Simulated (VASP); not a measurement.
Output of a VASP run:

OUTCAR:
```
 ion  position               nearest neighbor table
   1  0.000  0.000  0.000-   3 2.02   6 2.02   5 2.06   4 2.06   4 2.06   5 2.06
   2  0.500  0.500  0.500-   4 2.02   5 2.02   3 2.06   6 2.06   3 2.06   6 2.06
   3  0.309  0.309  0.000-   1 2.02   2 2.06   2 2.06
   4  0.809  0.191  0.500-   2 2.02   1 2.06   1 2.06
   5  0.191  0.809  0.500-   2 2.02   1 2.06   1 2.06
   6  0.691  0.691  0.000-   1 2.02   2 2.06   2 2.06
  LATTYP: Found a simple tetragonal cell.
 ALAT       =     4.6187290964
 C/A-ratio  =     0.7065159902
 Subroutine PRICEL returns:
 Original cell was already a primitive cell.
 Subroutine GETGRP returns: Found 16 space group operations
The static configuration has the point symmetry D_2h.
 The point group associated with its full space group is D_4h.
The dynamic configuration has the point symmetry D_2h.
 Subroutine INISYM returns: Found 16 space group operations
 Subroutine IBZKPT returns following result:
 Found     60 irreducible k-points:

 Following reciprocal coordinates:
            Coordinates               Weight
  0.000000  0.000000  0.000000      1.000000
  0.142857  0.000000  0.000000      4.000000
  0.285714  0.000000  0.000000      4.000000
  0.428571  0.000000  0.000000      4.000000
  0.142857  0.142857  0.000000      4.000000
  0.285714  0.142857  0.000000      8.000000
  0.428571  0.142857  0.000000      8.000000
  0.285714  0.285714  0.000000      4.000000
  0.428571  0.285714  0.000000      8.000000
  0.428571  0.428571  0.000000      4.000000
  0.000000  0.000000  0.100000      2.000000
  0.142857  0.000000  0.100000      8.000000
  0.285714  0.000000  0.100000      8.000000
  0.428571  0.000000  0.100000      8.000000
  0.142857  0.142857  0.100000      8.000000
  0.285714  0.142857  0.100000     16.000000
  0.428571  0.142857  0.100000     16.000000
  0.285714  0.285714  0.100000      8.000000
  0.428571  0.285714  0.100000     16.000000
  0.428571  0.428571  0.100000      8.000000
  0.000000  0.000000  0.200000      2.000000
  0.142857  0.000000  0.200000      8.000000
  0.285714  0.000000  0.200000      8.000000
  0.428571  0.000000  0.200000      8.000000
  0.142857  0.142857  0.200000      8.000000
  0.285714  0.142857  0.200000     16.000000
  0.428571  0.142857  0.200000     16.000000
  0.285714  0.285714  0.200000      8.000000
  0.428571  0.285714  0.200000     16.000000
  0.428571  0.428571  0.200000      8.000000
  0.000000  0.000000  0.300000      2.000000
  0.142857  0.000000  0.300000      8.000000
  0.285714  0.000000  0.300000      8.000000
  0.428571  0.000000  0.300000      8.000000
  0.142857  0.142857  0.300000      8.000000
  0.285714  0.142857  0.300000     16.000000
  0.428571  0.142857  0.300000     16.000000
  0.285714  0.285714  0.300000      8.000000
  0.428571  0.285714  0.300000     16.000000
  0.428571  0.428571  0.300000      8.000000
   k-points           NKPTS =     60   k-points in BZ     NKDIM =     60   number of bands    NBANDS=     25
   number of dos      NEDOS =    301   number of ions     NIONS =      6
   total plane-waves  NPLWV =  31104
   dimension x,y,z NGX =    36 NGY =   36 NGZ =   24
   dimension x,y,z NGXF=    72 NGYF=   72 NGZF=   48
   ions per type =               2   4
   PREC   = accura    normal or accurate (medium, high low for compatibility)
   ISTART =      0    job   : 0-new  1-cont  2-samecut
   ICHARG =      2    charge: 1-file 2-atom 10-const
   ISPIN  =      1    spin polarized calculation?
   LNONCOLLINEAR =      F non collinear calculations
   LSORBIT =      F    spin-orbit coupling
   INIWAV =      1    electr: 0-lowe 1-rand  2-diag
   ENCUT  =  520.0 eV  38.22 Ry    6.18 a.u.   8.59  8.59  6.07*2*pi/ulx,y,z
   NELM   =    100;   NELMIN=  2; NELMDL= -5     # of ELM steps
   EDIFF  = 0.1E-06   stopping-criterion for ELM
   LREAL  =      F    real-space projection
   NLSPLINE    = F    spline interpolate recip. space projectors
...
```

File OSZICAR:
```
...
DAV:  11    -0.307111360598E+02    0.19848E-03   -0.22410E-03  3753   0.324E-01    0.494E-02
DAV:  12    -0.307111379809E+02   -0.19212E-05   -0.10302E-04  3942   0.124E-01    0.301E-02
DAV:  13    -0.307111365510E+02    0.14299E-05   -0.18586E-05  3705   0.394E-02    0.741E-03
DAV:  14    -0.307111365007E+02    0.50312E-07   -0.49074E-07  3899   0.539E-03
   1 F= -.30711137E+02 E0= -.30711238E+02  d E =-.307111E+02
       N       E                     dE             d eps       ncg     rms          rms(c)
DAV:   1    -0.307421609705E+02   -0.31024E-01   -0.32077E+00  3004   0.140E+01    0.145E+00
DAV:   2    -0.307269181968E+02    0.15243E-01   -0.96780E-02  4062   0.287E+00    0.827E-01
DAV:   3    -0.307177782288E+02    0.91400E-02   -0.14599E-02  3997   0.957E-01    0.255E-01
DAV:   4    -0.307174378583E+02    0.34037E-03   -0.28985E-03  4168   0.451E-01    0.912E-02
DAV:   5    -0.307174075421E+02    0.30316E-04   -0.23695E-04  4095   0.178E-01    0.339E-02
DAV:   6    -0.307174036038E+02    0.39383E-05   -0.21532E-05  3997   0.370E-02    0.124E-02
DAV:   7    -0.307174042892E+02   -0.68540E-06   -0.37343E-06  4197   0.169E-02    0.526E-03
DAV:   8    -0.307174044312E+02   -0.14202E-06   -0.30238E-07  2822   0.583E-03    0.157E-03
DAV:   9    -0.307174044445E+02   -0.13225E-07   -0.52774E-08  1904   0.269E-03
   2 F= -.30717404E+02 E0= -.30717854E+02  d E =-.626794E-02
       N       E                     dE             d eps       ncg     rms          rms(c)
DAV:   1    -0.307218370498E+02   -0.44326E-02   -0.33351E-01  3002   0.449E+00    0.470E-01
DAV:   2    -0.307202136325E+02    0.16234E-02   -0.10105E-02  4069   0.918E-01    0.269E-01
DAV:   3    -0.307192511398E+02    0.96249E-03   -0.15516E-03  3991   0.313E-01    0.803E-02
DAV:   4    -0.307192226817E+02    0.28458E-04   -0.29857E-04  3982   0.139E-01    0.266E-02
DAV:   5    -0.307192203196E+02    0.23621E-05   -0.22277E-05  4112   0.522E-02    0.106E-02
DAV:   6    -0.307192199328E+02    0.38687E-06   -0.21330E-06  4000   0.123E-02    0.363E-03
DAV:   7    -0.307192199990E+02   -0.66226E-07   -0.27204E-07  2510   0.452E-03
   3 F= -.30719220E+02 E0= -.30719558E+02  d E =-.808350E-02
       N       E                     dE             d eps       ncg     rms          rms(c)
DAV:   1    -0.307200051213E+02   -0.78519E-03   -0.35026E-01  3002   0.460E+00    0.204E-01
DAV:   2    -0.307203174335E+02   -0.31231E-03   -0.70347E-03  3932   0.738E-01    0.116E-01
DAV:   3    -0.307202254911E+02    0.91942E-04   -0.16454E-04  4015   0.962E-02    0.619E-02
DAV:   4    -0.307202031600E+02    0.22331E-04   -0.46491E-05  4412   0.560E-02    0.181E-02
DAV:   5    -0.307202026771E+02    0.48297E-06   -0.47225E-06  4441   0.246E-02    0.791E-03
DAV:   6    -0.307202026841E+02   -0.70554E-08   -0.38969E-07  2599   0.583E-03
   4 F= -.30720203E+02 E0= -.30720529E+02  d E =-.982685E-03
       N       E                     dE             d eps       ncg     rms          rms(c)
DAV:   1    -0.307202333364E+02   -0.30659E-04   -0.23662E-02  3004   0.120E+00    0.531E-02
DAV:   2    -0.307202547864E+02   -0.21450E-04   -0.47676E-04  3925   0.192E-01    0.300E-02
DAV:   3    -0.307202486755E+02    0.61109E-05   -0.11070E-05  3996   0.248E-02    0.160E-02
DAV:   4    -0.307202472193E+02    0.14563E-05   -0.30250E-06  4148   0.136E-02    0.429E-03
DAV:   5    -0.307202471864E+02    0.32891E-07   -0.22720E-07  2115   0.569E-03
   5 F= -.30720247E+02 E0= -.30720570E+02  d E =-.102719E-02
```

OUTCAR:
```
------------------------ aborting loop because EDIFF is reached ----------------------------------------
  FORCE on cell =-STRESS in cart. coord.  units (eV):
  Direction    XX          YY          ZZ          XY          YZ          ZX
  --------------------------------------------------------------------------------------
  Total       -5.7891383     -5.7891383     -5.7935355      0.0000000      0.0000000      0.0000000
  in kB     -133.2401287   -133.2401287   -133.3413309      0.0000000      0.0000000      0.0000000
  external PRESSURE =    -133.2738627 kB  Pullay stress =       0.0000000 kB
  volume of cell :       69.61
      direct lattice vectors                 reciprocal lattice vectors
     4.640109549 -0.000000000  0.000000000     0.215512153  0.000000000  0.000000000
    -0.000000000  4.640109549  0.000000000     0.000000000  0.215512153  0.000000000
     0.000000000  0.000000000  3.233203185     0.000000000  0.000000000  0.309290800
  FREE ENERGIE OF THE ION-ELECTRON SYSTEM (eV)
  ---------------------------------------------------
  free  energy   TOTEN  =       -30.7202471864 eV

  energy  without entropy=      -30.7212169427  energy(sigma->0) =      -30.72057044

 reached required accuracy - stopping structural energy minimisation
```
(Selected blocks of OUTCAR.)

### POSCAR
```
IrO2
1
    4.6187290964     0.0000000000     0.0000000000
    0.0000000000     4.6187290964     0.0000000000
    0.0000000000     0.0000000000     3.2632059610
Ir O
2 4
Direct
  0.0000000000   0.0000000000   0.0000000000
  0.5000000000   0.5000000000   0.5000000000
  0.3086836216   0.3086836216   0.0000000000
  0.8086836216   0.1913163784   0.5000000000
  0.1913163784   0.8086836216   0.5000000000
  0.6913163784   0.6913163784   0.0000000000
```

Question: Reconstruct the remaining input files.

Answer: This is not unique; one that fits is the input of the run itself, optB88-vdW, plane waves, VASP's PBE PAW potentials (set 64).

KPOINTS:
```
Automatic mesh
0
Gamma
7 7 10
0 0 0
```

**INCAR**
```
IBRION = 2   ! conjugate gradients
PREC = Accurate
EDIFF = 1E-7   ! SCF stop (eV)
SIGMA = 0.1   ! width (eV)
ALGO = Normal
LREAL = .FALSE.
EDIFFG = -0.01
NELM = 100
PARAM1 = 0.1833333333
GGA = BO
ISIF = 4
SYSTEM = IrO2
LASPH = .TRUE.   ! aspherical one-centre terms
ENCUT = 520   ! plane-wave cut-off (eV)
LWAVE = .FALSE.
PARAM2 = 0.22
LCHARG = .FALSE.
AGGAC = 0.0
NSW = 30
ISMEAR = 1
LUSE_VDW = .TRUE.
LMAXMIX = 6
```

POTCAR, in this order: Ir O (PBE.64 set). Program: vasp_std.

The compound is IrO2 in the rutile structure. This cell is one point of a volume scan, at 1.06 of the reference volume. Symmetry was kept, so distortions that lower it aren't found.
